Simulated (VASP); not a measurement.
These are revPBE GGA, VASP's PBE PAW potentials (set 64) (plane waves; VASP) values and carry that method's errors.

VASP input:

**POSCAR**
```
Li(CuP)2
1.0
 -1.9254100000   1.9254100000   4.7325900000
  1.9254100000  -1.9254100000   4.7325900000
  1.9254100000   1.9254100000  -4.7325900000
Li Cu P
1 2 2
Cartesian
  0.0000000000   0.0000000000   0.0000000000
  0.0000000000   1.9254100000   2.3662950000
  1.9254100000   0.0000000000   2.3662950000
 -0.0000000000   0.0000000000   5.7989371788
 -0.0000000000   0.0000000000   3.6662428212
```

INCAR:
```
SYSTEM = Li(CuP)2
PREC = Accurate
ENCUT = 520
EDIFF = 1E-6
NELM = 100
ALGO = Normal
LREAL = .FALSE.
LASPH = .TRUE.
ISMEAR = 1
SIGMA = 0.1
GGA = RE
LMAXMIX = 4
LWAVE = .FALSE.
LCHARG = .FALSE.
ISIF = 2
```

File KPOINTS:
```
Automatic
0
Gamma
  10 10 10
0 0 0
```

POTCAR, in this order: Li_sv Cu P (PBE.64 set). Program: vasp_std.

What will the output report for the number of irreducible k-points (NKPTS), number of bands (NBANDS), largest plane-wave count, number of space-group operations, FFT grid (NGX, NGY, NGZ)?

```
Quantity                                       Value
--------------------------------------  ------------
number of irreducible k-points (NKPTS)           102
number of bands (NBANDS)                          21
largest plane-wave count                        1922
number of space-group operations                  16
FFT grid (NGX, NGY, NGZ)                42 × 42 × 42
```

The structure comes from a computed database's Cu2LiP2 entry (I4/mmm); how it stands against other phases isn't given here. The cell was not relaxed at this level. The run is one of a series of settings (GGA = RE against the base run), some of them coarse on purpose. The electron count is odd and the run is not spin-polarised, which forces a metal.
